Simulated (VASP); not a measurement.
A slab of TiN (18 atoms) lies on a slab of Ru (16 atoms), which is strained to the upper slab's lattice; vacuum lies outside, and all atoms relax. The TiN slab turns its Ti face to the Ru and its N face to the vacuum. 3 lateral placings were started, but with these two lattices their shifts are equivalent, so all three are the same contact and don't test other registries. The work of adhesion counts from the two slabs relaxed apart in the same cell; bare or polar faces keep loose bonds or charge there, which raises it. Computed with PBE GGA, VASP's PBE PAW potentials (set 64) (plane waves; VASP 6.6.1). Run with PREC = Normal, LREAL = Auto, 450 eV cut-off, 5×5×1 Γ-centred mesh, first-order Methfessel-Paxton smearing of 0.10 eV, potentials Ru N Ti.

The placing of lowest energy ends as:

```
Ru16Ti9N9
1.0
    5.19292     0.00000     0.00000
   -2.59646     4.49720     0.00000
    0.00000     0.00000    29.63991
Ru N Ti
16 9 9
Cartesian
  1.29823   0.74953   7.29843
  1.29823   0.74953  11.61015
  0.00096   1.49854   9.46430
  0.00027   1.52190  13.93038
  0.00621   2.99947   7.32173
 -0.01067   2.99325  11.61096
 -1.29825   3.74876   9.46430
 -1.31814   3.73648  13.93038
  3.89274   0.74349   7.32173
  3.89579   0.76121  11.61096
  2.59552   1.49850   9.46430
  2.61611   1.48741  13.93038
  2.59220   3.00285   7.32173
  2.60602   2.99134  11.61096
  1.29823   3.74766   9.44475
  1.29823   3.74766  13.66825
  3.02994   0.74922  22.09718
  1.29823   0.74953  19.76252
  2.16044   2.25276  17.34455
  3.02856   3.74718  22.09718
  1.29823   3.74766  19.75700
  4.75821   0.74462  17.34455
  0.43265   2.24940  22.09718
 -1.29823   2.24860  19.75792
 -0.42750   3.74842  17.34455
  2.16349   2.24686  21.28387
  3.02932   0.74784  18.60704
  1.29823   0.74953  16.20323
 -0.43112   0.75021  21.28387
  3.02768   3.74841  18.60704
  1.29823   3.74766  16.11889
 -0.43414   3.74873  21.28387
  0.43415   2.24955  18.60704
 -1.29823   2.24860  16.19799
```

Task: Give the work of adhesion of this contact.

Result: 4.81 J/m²; the other two starts are equivalent and give the same value. This is a chemically bonded contact.
| placing | work of adhesion (J/m²) | distance between the slabs (Å) | work function on the TiN side (eV) | on the Ru side (eV) |
|---|---|---|---|---|
| 1 | 4.81 | 2.19 | 7.26 | 5.14 |
| 2 | 4.81 | 2.19 | 7.27 | 5.14 |
| 3 | 4.81 | 2.19 | 7.26 | 5.14 |

Runs of the series that failed, ran out of time, didn't relax or are held back are left out.
